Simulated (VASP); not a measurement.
# Ni5C2 in VASP: further runs

One slab, Ni5C2, is run at these levels: optB86b-vdW, rev-vdW-DF2; tasks: single point.

All numbers are computed with VASP 6.6.1; they aren't measurements. Logs are shortened: lines on timing, memory, paths and dates and some standing lists are left out, and cuts for length are marked.

**1. Starting point**

The cell holds a slab with vacuum, 7 atoms: a = 2.492 Å, b = 2.492 Å, c = 24.136 Å, α = 90.00°, β = 90.00°, γ = 120.00°.

The cell was built by a generator and needn't be a form met in nature.

**2. Single point, optB86b-vdW, collinear spin, ferromagnetic start**

INCAR

```
SYSTEM = Ni5C2
PREC = Accurate
ENCUT = 520
EDIFF = 1E-6
ISMEAR = -1
SIGMA = 0.05
LREAL = .False.
LASPH = .True.
NELM = 100
ALGO = Fast
ISIF = 2
LWAVE = .False.
LCHARG = .False.
ISPIN = 2
MAGMOM = 1 1 1 1 1 0 0
LORBIT = 11
LMAXMIX = 4
GGA = MK
LUSE_VDW = .True.
AGGAC = 0.0
PARAM1 = 0.1234
PARAM2 = 1.0
NBANDS = 42
```

KPOINTS

```
Automatic mesh
0
Gamma
  12 12 1
  0 0 0
```

POSCAR

```
Ni5C2
1.0
    2.4920000000      0.0000000000      0.0000000000
   -1.2460000000      2.1581353062      0.0000000000
    0.0000000000      0.0000000000     24.1360000000
Ni C
5 2
Direct
    0.0000000000      0.0000000000      0.2693072589
    0.3333333333      0.6666666667      0.3535797149
    0.6666666667      0.3333333333      0.4378521710
    0.0000000000      0.0000000000      0.5221246271
    0.3333333333      0.6666666667      0.6063970832
    0.3333333333      0.6666666667      0.7306927411
    0.6666666667      0.3333333333      0.7306927411
```

Potentials or basis: VASP PAW PBE potentials, release 64 (Ni, C).

The run is started by

```console
$ cat potpaw_PBE.64/Ni/POTCAR potpaw_PBE.64/C/POTCAR > POTCAR
$ mpirun -np 1 vasp_std > vasp.out
```

OUTCAR:

```text
SYSTEM = Ni5C2
   PREC = Accurate
   ENCUT = 520
   EDIFF = 1E-6
   ISMEAR = -1
   LREAL = .False.
   LASPH = .True.
   NELM = 100
   ISIF = 2
   ISPIN = 2
   LORBIT = 11
   GGA = MK

 ion  position               nearest neighbor table
   1  0.000  0.000  0.269-   2 2.49   2 2.49   2 2.49
   2  0.333  0.667  0.354-   1 2.49   1 2.49   1 2.49   3 2.49   3 2.49   3 2.49
   3  0.667  0.333  0.438-   2 2.49   4 2.49   2 2.49   4 2.49   4 2.49   2 2.49
   4  0.000  0.000  0.522-   3 2.49   5 2.49   3 2.49   5 2.49   3 2.49   5 2.49
   5  0.333  0.667  0.606-   4 2.49   4 2.49   4 2.49
   6  0.333  0.667  0.731-   7 1.44   7 1.44   7 1.44
   7  0.667  0.333  0.731-   6 1.44   6 1.44   6 1.44

  LATTYP: Found a hexagonal cell.
 ALAT       =     2.4920000000
 C/A-ratio  =     9.6853932584

  Lattice vectors:

 A1 = (   2.4920000000,   0.0000000000,   0.0000000000)
 A2 = (  -1.2460000000,   2.1581353062,   0.0000000000)
 A3 = (   0.0000000000,   0.0000000000,  24.1360000000)

Analysis of symmetry for initial positions (statically):
=====================================================================
 Subroutine PRICEL returns:
 Original cell was already a primitive cell.

 Routine SETGRP: Setting up the symmetry group for a
 hexagonal supercell.

 Subroutine GETGRP returns: Found  6 space group operations
 (whereof  6 operations were pure point group operations)
 out of a pool of 24 trial point group operations.

The static configuration has the point symmetry C_3v.

Analysis of symmetry for dynamics (positions and initial velocities):
=====================================================================
 Subroutine PRICEL returns:
 Original cell was already a primitive cell.

 Routine SETGRP: Setting up the symmetry group for a
 hexagonal supercell.

 Subroutine GETGRP returns: Found  6 space group operations
 (whereof  6 operations were pure point group operations)
 out of a pool of 24 trial point group operations.

The dynamic configuration has the point symmetry C_3v.

Analysis of structural, dynamic, and magnetic symmetry:
=====================================================================
 Subroutine PRICEL returns:
 Original cell was already a primitive cell.

 Routine SETGRP: Setting up the symmetry group for a
 hexagonal supercell.

 Subroutine GETGRP returns: Found  6 space group operations
 (whereof  6 operations were pure point group operations)
 out of a pool of 24 trial point group operations.

The overall configuration has the point symmetry C_3v.

 Subroutine INISYM returns: Found  6 space group operations
 (whereof  6 operations are pure point group operations),
 and found     1 'primitive' translations

----------------------------------------------------------------------------------------

                                     Primitive cell

  volume of cell :     129.8052

  direct lattice vectors                    reciprocal lattice vectors
     2.492000000  0.000000000  0.000000000     0.401284109  0.231681488  0.000000000
    -1.246000000  2.158135306  0.000000000     0.000000000  0.463362977  0.000000000
     0.000000000  0.000000000 24.136000000     0.000000000  0.000000000  0.041431886

  length of vectors
     2.492000000  2.492000000 24.136000000     0.463362977  0.463362977  0.041431886

  position of ions in fractional coordinates (direct lattice)
     0.000000000  0.000000000  0.269307259
     0.333333333  0.666666667  0.353579715
     0.666666667  0.333333333  0.437852171
     0.000000000  0.000000000  0.522124627
     0.333333333  0.666666667  0.606397083
     0.333333333  0.666666667  0.730692741
     0.666666667  0.333333333  0.730692741

  ion indices of the primitive-cell ions
   primitive index   ion index
                 1           1
                 2           2
                 3           3
                 4           4
                 5           5
                 6           6
                 7           7

----------------------------------------------------------------------------------------
[... 47 lines left out ...]
   number of dos      NEDOS =    301   number of ions     NIONS =      7
   total plane-waves  NPLWV =  72000
   dimension x,y,z NGX =    20 NGY =   20 NGZ =  180
   dimension x,y,z NGXF=    40 NGYF=   40 NGZF=  360
   ions per type =               5   2
   NGX,Y,Z   is equivalent  to a cutoff of  13.34, 13.34, 12.40 a.u.
   NGXF,Y,Z  is equivalent  to a cutoff of  26.68, 26.68, 24.80 a.u.
 SYSTEM =  Ni5C2
   PREC   = accura    normal or accurate (medium, high low for compatibility)
   ISTART =      0    job   : 0-new  1-cont  2-samecut
   ICHARG =      2    charge: 1-file 2-atom 10-const
   ISPIN  =      2    spin polarized calculation?
   LNONCOLLINEAR =      F non collinear calculations
   LSORBIT =      F    spin-orbit coupling
   LASPH  =      T    aspherical Exc in radial PAW
   ENCUT  =  520.0 eV  38.22 Ry    6.18 a.u.   4.63  4.63 44.88*2*pi/ulx,y,z
   NELM   =    100;   NELMIN=  2; NELMDL= -5     # of ELM steps
   EDIFF  = 0.1E-05   stopping-criterion for ELM
   LREAL  =      F    real-space projection
   EDIFFG = 0.1E-04   stopping-criterion for IOM
   NSW    =      0    number of steps for IOM
   IBRION =     -1    ionic relax: 0-MD 1-quasi-New 2-CG
   NFREE  =      0    steps in history (QN), initial steepest desc. (CG)
   ISIF   =      2    stress and relaxation
   ISYM   =      2    0-nonsym 1-usesym 2-fastsym
   POTIM  = 0.5000    time-step for ionic-motion
   TEBEG  =    0.0;   TEEND  =   0.0 temperature during run
   PSTRESS=    0.0 pullay stress
   NELECT =      58.0000    total number of electrons
   NUPDOWN=      -1.0000    fix difference up-down
   EMIN   =  10.00;   EMAX   =-10.00  energy-range for DOS
   EFERMI =   0.00;   METHOD = LEGACY
   ISMEAR =    -1;   SIGMA  =   0.05  broadening in eV -4-tet -1-fermi 0-gaus
   EFERMI_NEDOS =   21; number of points for ismear=-14 and -15
   IALGO  =     68    algorithm
   IMIX   =      4    mixing-type and parameters
     AMIX     =   0.40;   BMIX     =  1.00
     AMIX_MAG =   1.60;   BMIX_MAG =  1.00
  volume/ion in A,a.u.               =      18.54       125.14
  Fermi-wavevector in a.u.,A,eV,Ry     =   1.251565  2.365115 21.312378  1.566416
  Thomas-Fermi vector in A             =   2.385507
   LORBIT       =     11    0 simple, 1 ext, 2 COOP (PROOUT), +10 PAW based schemes
   GGA     = MK    functional components
   LHFCALC =     F    Hartree Fock is set to
   AEXX    =    0.0000 exact exchange contribution
   IVDW_NL    =     1    kernel type
   BPARAM     = 6.3000
   IVDW    =     0    specifies the selected vdW correction
   LEPSILON=     F    determine dielectric tensor
   LRPA    =     F    only Hartree local field effects (RPA)
 spin polarized calculation
 RMM-DIIS sequential band-by-band and
  energy-cutoff  :      520.00
  volume of cell :      129.81
 maximum number of plane-waves:      3531
 NGX is ok and might be reduce to    20
   NGX =  9   NGY =  9   NGZ = 89

 number of electron      58.0000015 magnetization       3.3463648

 Free energy of the ion-electron system (eV)
  ---------------------------------------------------
  ext. energy  EPLUGINS =         0.00000000
  ---------------------------------------------------
  free energy    TOTEN  =       -29.17742168 eV

  energy without entropy =      -29.09751166  energy(sigma->0) =      -29.13746667

 E-fermi :   2.3832     XC(G=0):  -7.9910

 val. band max:        2.3830912690   @ k =   0.4167   0.1667   0.0000
 cond. band min:       2.3840911675   @ k =   0.2500   0.0000   0.0000
 fundamental gap:      0.0009998985
 Fermi energy:         2.3832193952

 spin component 1

 k-point     1 :       0.0000    0.0000    0.0000
  band No.  band energies     occupation
      1     -16.9798      1.00000
      2      -6.2546      1.00000
      3      -5.6060      1.00000
      4      -5.1276      1.00000
      5      -3.8965      1.00000
      6      -2.7503      1.00000
[... 825 lines left out ...]
     40      10.4302      0.00000
     41      11.6726      0.00000
 Fermi energy:         2.3832193952

 spin component 2

 k-point     1 :       0.0000    0.0000    0.0000
  band No.  band energies     occupation
      1     -16.9748      1.00000
      2      -6.2716      1.00000
      3      -5.6077      1.00000
      4      -5.1338      1.00000
      5      -3.8744      1.00000
      6      -2.5790      1.00000
[... 825 lines left out ...]
     40      10.6200      0.00000
     41      11.8395      0.00000
 [bands above 41 left out]

------------------------ aborting loop because EDIFF is reached ----------------------------------------

  FORCE on cell =-STRESS in cart. coord.  units (eV):
  Direction    XX          YY          ZZ          XY          YZ          ZX
  --------------------------------------------------------------------------------------
  -------------------------------------------------------------------------------------
  Total       -4.5502212     -4.5502212     -2.2609967      0.0000000      0.0000000      0.0000000
  in kB      -56.1631018    -56.1631018    -27.9073443      0.0000000      0.0000000      0.0000000
  external PRESSURE =     -46.7445160 kB  Pullay stress =       0.0000000 kB

 VOLUME and BASIS-vectors are now :
 -----------------------------------------------------------------------------
  energy-cutoff  :      520.00
  volume of cell :      129.81
      direct lattice vectors                 reciprocal lattice vectors
     2.492000000  0.000000000  0.000000000     0.401284109  0.231681488  0.000000000
    -1.246000000  2.158135306  0.000000000     0.000000000  0.463362977  0.000000000
     0.000000000  0.000000000 24.136000000     0.000000000  0.000000000  0.041431886

 POSITION                                       TOTAL-FORCE (eV/Angst)
 -----------------------------------------------------------------------------------
      0.00000      0.00000      6.50000        -0.000000      0.000000      0.322444
     -0.00000      1.43876      8.53400         0.000000      0.000000     -0.111732
      1.24600      0.71938     10.56800         0.000000     -0.000000      0.010461
      0.00000      0.00000     12.60200        -0.000000      0.000000      0.099904
     -0.00000      1.43876     14.63600        -0.000000      0.000000     -0.303602
     -0.00000      1.43876     17.63600        -0.000000     -0.000000     -0.049442
      1.24600      0.71938     17.63600        -0.000000     -0.000000      0.031968
 -----------------------------------------------------------------------------------
    total drift:                                0.000001     -0.000001      0.000576

  FREE ENERGIE OF THE ION-ELECTRON SYSTEM (eV)
  ---------------------------------------------------
  free  energy   TOTEN  =       -29.1774216802 eV

  energy  without entropy=      -29.0975116564  energy(sigma->0) =      -29.13746667

Total vdW correction in eV:     10.6003343

 total charge

# of ion       s       p       d       tot
------------------------------------------
    1        0.488   0.374   8.314   9.177
    2        0.493   0.488   8.324   9.306
    3        0.499   0.492   8.322   9.313
    4        0.493   0.488   8.324   9.305
    5        0.488   0.379   8.327   9.195
    6        0.853   1.756   0.000   2.610
    7        0.854   1.752   0.000   2.607
--------------------------------------------------
tot          4.169   5.730  41.612  51.511

 magnetization (x)

# of ion       s       p       d       tot
------------------------------------------
    1       -0.004  -0.022   0.702   0.676
    2       -0.007  -0.024   0.723   0.692
    3       -0.005  -0.023   0.696   0.667
    4       -0.007  -0.023   0.725   0.694
    5       -0.003  -0.021   0.689   0.664
    6       -0.000  -0.001   0.000  -0.001
    7        0.000   0.006   0.000   0.006
--------------------------------------------------
tot         -0.027  -0.109   3.534   3.398
```

Wall time 10 min (1 thread of AMD EPYC 9R45 (Zen 5), shared host); peak memory 0.74 GiB.

Results:

* Free energy: -29.1774 eV
* Largest force: 0.322 eV/Å
* Band gap on the k mesh: none (metal or under the smearing width)
* Net moment: 3.35 μB per cell
* Site moments: Ni +0.68, +0.69, +0.67, +0.66; C -0.00, +0.01 μB
* Valence electrons inside the program's atomic spheres: Ni 9.18, 9.31, 9.30, 9.20; C 2.61

Forces in eV/Å, atoms in the order of the input:
```
Ni   0.000  0.000  0.322
Ni   0.000  0.000 -0.112
Ni   0.000  0.000  0.010
Ni   0.000  0.000  0.100
Ni   0.000  0.000 -0.304
C    0.000  0.000 -0.049
C    0.000  0.000  0.032
```

Caveat: the PAW data sets were made with another functional, which shifts forces and pressure a little.

**3. Single point, rev-vdW-DF2, collinear spin, ferromagnetic start**

Edit INCAR of step 2 so:

```diff
@@ -21,3 +21,4 @@
 PARAM1 = 0.1234
-PARAM2 = 1.0
+PARAM2 = 0.711357
+ZAB_VDW = -1.8867
 NBANDS = 42
```

KPOINTS is that of step 2.

POSCAR is that of step 2.

Potentials or basis: VASP PAW PBE potentials, release 64 (Ni, C).

The run is started by

```console
$ cat potpaw_PBE.64/Ni/POTCAR potpaw_PBE.64/C/POTCAR > POTCAR
$ mpirun -np 1 vasp_std > vasp.out
```

Run time: 9.3 min. Hardware: 1 thread of AMD EPYC 9R45 (Zen 5), shared host; peak memory 0.74 GiB.

Results (log left out):

| Property | Result |
| --- | --- |
| Free energy | -30.8350 eV |
| Largest force | 0.301 eV/Å |
| Band gap on the k mesh | none (metal or under the smearing width) |
| Net moment | 3.33 μB per cell |
| Site moments | Ni +0.67, +0.69, +0.66; C -0.00, +0.01 μB |
| Valence electrons inside the program's atomic spheres | Ni 9.18, 9.31, 9.20; C 2.61 |

Forces on the atoms (eV/Å):
```
Ni   0.000  0.000  0.301
Ni   0.000  0.000 -0.110
Ni   0.000  0.000  0.011
Ni   0.000  0.000  0.098
Ni   0.000  0.000 -0.294
C    0.000  0.000 -0.046
C    0.000  0.000  0.040
```

Levels at points of the mesh, in eV from the Fermi level:
Spin up:
| k point | band 28 | band 29 | band 30 | band 31 | band 32 | band 33 |
| --- | --- | --- | --- | --- | --- | --- |
| (0.00, 0.00, 0.00) | -0.99 | -0.99 | -0.70 | -0.70 | -0.60 | -0.60 |
| (0.50, 0.00, 0.00) | -0.37 | -0.37 | 0.43 | 1.24 | 1.79 | 2.33 |
Spin down:
```csv
k point,band 24,band 25,band 26,band 27,band 28,band 29
"(0.00, 0.00, 0.00)",-0.66,-0.66,-0.56,-0.56,-0.32,-0.32
"(0.50, 0.00, 0.00)",0.16,0.21,0.22,0.30,0.42,0.43
```

Caveat: the PAW data sets were made with another functional, which shifts forces and pressure a little.
